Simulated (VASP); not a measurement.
Computed with PBEsol GGA, VASP's PBE PAW potentials (set 64) (plane waves; VASP 6.6.1).

Input for VASP

File POSCAR:
```
FeAl
1
    0.0000000000     2.4203746484     2.4203746484
    2.4203746484     0.0000000000     2.4203746484
    2.4203746484     2.4203746484     0.0000000000
Fe Al
1 1
Direct
  0.0000000000   0.0000000000   0.0000000000
  0.5000000000   0.5000000000   0.5000000000
```

### KPOINTS
```
k-points along high-symmetry lines
15
Line-mode
Reciprocal
  0.000000   0.000000   0.000000 ! GAMMA
  0.500000   0.000000   0.500000 ! X

  0.500000   0.000000   0.500000 ! X
  0.625000   0.250000   0.625000 ! U

  0.375000   0.375000   0.750000 ! K
  0.000000   0.000000   0.000000 ! GAMMA

  0.000000   0.000000   0.000000 ! GAMMA
  0.500000   0.500000   0.500000 ! L

  0.500000   0.500000   0.500000 ! L
  0.500000   0.250000   0.750000 ! W

  0.500000   0.250000   0.750000 ! W
  0.500000   0.000000   0.500000 ! X
```

INCAR:
```
LCHARG = .FALSE.
LMAXMIX = 4
SIGMA = 0.05   ! width (eV)
ICHARG = 11
EDIFF = 1E-7   ! SCF stop (eV)
ALGO = Normal   ! blocked Davidson
ISMEAR = 0
LWAVE = .FALSE.
LORBIT = 11
SYSTEM = FeAl
PREC = Accurate
MAGMOM = 2.0 -0.0
NELM = 100   ! most electronic steps
LREAL = .FALSE.   ! projection in real space or not
ENCUT = 400
GGA = PS   ! PBEsol
LASPH = .TRUE.   ! aspherical one-centre terms
ISPIN = 2   ! spin-polarised
```

POTCAR, in this order: Fe Al (PBE.64 set). Program: vasp_std. Read from the step before: CHGCAR.

Output of the run:

File OUTCAR:
```
 ion  position               nearest neighbor table
   1  0.000  0.000  0.000-   2 2.42   2 2.42   2 2.42   2 2.42   2 2.42   2 2.42
   2  0.500  0.500  0.500-   1 2.42   1 2.42   1 2.42   1 2.42   1 2.42   1 2.42
  LATTYP: Found a face centered cubic cell.
 ALAT       =     4.8407492968
 Subroutine PRICEL returns:
 Original cell was already a primitive cell.
 Subroutine GETGRP returns: Found 48 space group operations
The static configuration has the point symmetry O_h .
The dynamic configuration has the point symmetry O_h .
The overall configuration has the point symmetry O_h .
 Subroutine INISYM returns: Found 48 space group operations
   k-points           NKPTS =     90   k-points in BZ     NKDIM =     90   number of bands    NBANDS=     10
   number of dos      NEDOS =    301   number of ions     NIONS =      2
   total plane-waves  NPLWV =  13824
   dimension x,y,z NGX =    24 NGY =   24 NGZ =   24
   dimension x,y,z NGXF=    48 NGYF=   48 NGZF=   48
   ions per type =               1   1
   PREC   = accura    normal or accurate (medium, high low for compatibility)
   ISTART =      0    job   : 0-new  1-cont  2-samecut
   ICHARG =     11    charge: 1-file 2-atom 10-const
   ISPIN  =      2    spin polarized calculation?
   LNONCOLLINEAR =      F non collinear calculations
   LSORBIT =      F    spin-orbit coupling
   INIWAV =      1    electr: 0-lowe 1-rand  2-diag
   ENCUT  =  400.0 eV  29.40 Ry    5.42 a.u.   5.58  5.58  5.58*2*pi/ulx,y,z
   NELM   =    100;   NELMIN=  2; NELMDL= -5     # of ELM steps
   EDIFF  = 0.1E-06   stopping-criterion for ELM
   LREAL  =      F    real-space projection
   NLSPLINE    = F    spline interpolate recip. space projectors
   LMAXMIX     =    4 max onsite mixed and CHGCAR
   VOSKOWN=      0    Vosko Wilk Nusair interpolation
   EDIFFG = 0.1E-05   stopping-criterion for IOM
   NSW    =      0    number of steps for IOM
   NBLOCK =      1;   KBLOCK =      1    inner block; outer block
   IBRION =     -1    ionic relax: 0-MD 1-quasi-New 2-CG
   NFREE  =      0    steps in history (QN), initial steepest desc. (CG)
   ISIF   =      2    stress and relaxation
   ISYM   =      2    0-nonsym 1-usesym 2-fastsym
   TEIN   =    0.0    initial temperature
...
```

File OSZICAR:
```
       N       E                     dE             d eps       ncg     rms          rms(c)
DAV:   1     0.295789532994E+02    0.29579E+02   -0.42043E+03  3624   0.873E+02
DAV:   2    -0.107883299733E+02   -0.40367E+02   -0.37454E+02  3606   0.161E+02
DAV:   3    -0.117615637529E+02   -0.97323E+00   -0.96057E+00  4350   0.329E+01
DAV:   4    -0.117743427847E+02   -0.12779E-01   -0.12774E-01  4432   0.340E+00
DAV:   5    -0.117746465649E+02   -0.30378E-03   -0.30376E-03  4312   0.500E-01
DAV:   6    -0.117746596959E+02   -0.13131E-04   -0.13132E-04  4732   0.921E-02
DAV:   7    -0.117746601223E+02   -0.42639E-06   -0.42686E-06  4304   0.143E-02
DAV:   8    -0.117746601444E+02   -0.22147E-07   -0.21228E-07  3572   0.270E-03
   1 F= -.11774660E+02 E0= -.11774054E+02  d E =-.121227E-02  mag=     1.8925
```

**OUTCAR**
```



 magnetization (x)

# of ion       s       p       d       tot
------------------------------------------
    1        0.071   0.010   1.795   1.877
    2       -0.021  -0.011   0.000  -0.032
--------------------------------------------------
tot          0.050  -0.001   1.795   1.845
```
(Selected blocks of OUTCAR.)

### OUTCAR
```
 val. band max:        6.5184091085   @ k =   0.3214   0.0000   0.3214

 cond. band min:       6.5530461053   @ k =   0.5000   0.1250   0.6250



 spin component 1

 k-point     1 :       0.0000    0.0000    0.0000
  band No.  band energies     occupation
      1      -3.2082      1.00000
      2       4.0908      1.00000
      3       4.0908      1.00000
      4       4.0908      1.00000
      5       4.5481      1.00000
      6       4.5481      1.00000
      7      13.4848      0.00000
      8      13.4848      0.00000
      9      13.4848      0.00000
     10      17.3187      0.00000

 k-point     2 :       0.0357    0.0000    0.0357
  band No.  band energies     occupation
      1      -3.1746      1.00000
      2       4.0790      1.00000
      3       4.0978      1.00000
      4       4.0978      1.00000
      5       4.5309      1.00000
      6       4.5528      1.00000
      7      13.3646      0.00000
      8      13.3646      0.00000
      9      13.4608      0.00000
     10      16.8503      0.00000

 k-point     3 :       0.0714    0.0000    0.0714
  band No.  band energies     occupation
      1      -3.0738      1.00000
      2       4.0443      1.00000
      3       4.1188      1.00000
      4       4.1188      1.00000
      5       4.4799      1.00000
      6       4.5666      1.00000
      7      13.0444      0.00000
      8      13.0444      0.00000
      9      13.3943      0.00000
     10      16.2548      0.00000

 k-point     4 :       0.1071    0.0000    0.1071
  band No.  band energies     occupation
      1      -2.9069      1.00000
      2       3.9887      1.00000
      3       4.1541      1.00000
      4       4.1541      1.00000
      5       4.3970      1.00000
      6       4.5889      1.00000
      7      12.6009      0.00000
      8      12.6009      0.00000
      9      13.2988      0.00000
     10      15.7156      0.00000

...
```

The density is held fixed in this step, so its total energy and stress have no physical meaning. The k-points lie only on lines, so the printed moments, occupations and Fermi level aren't those of the whole crystal either. The crystal is a metal: the "val. band max" and "cond. band min" are merely levels next to the Fermi level on this path, not the edges of a gap.

The structure was generated: FeAl was put into the rock salt type (Fm-3m), which need not be its known phase. It was relaxed first, which changed the volume by -30 %.
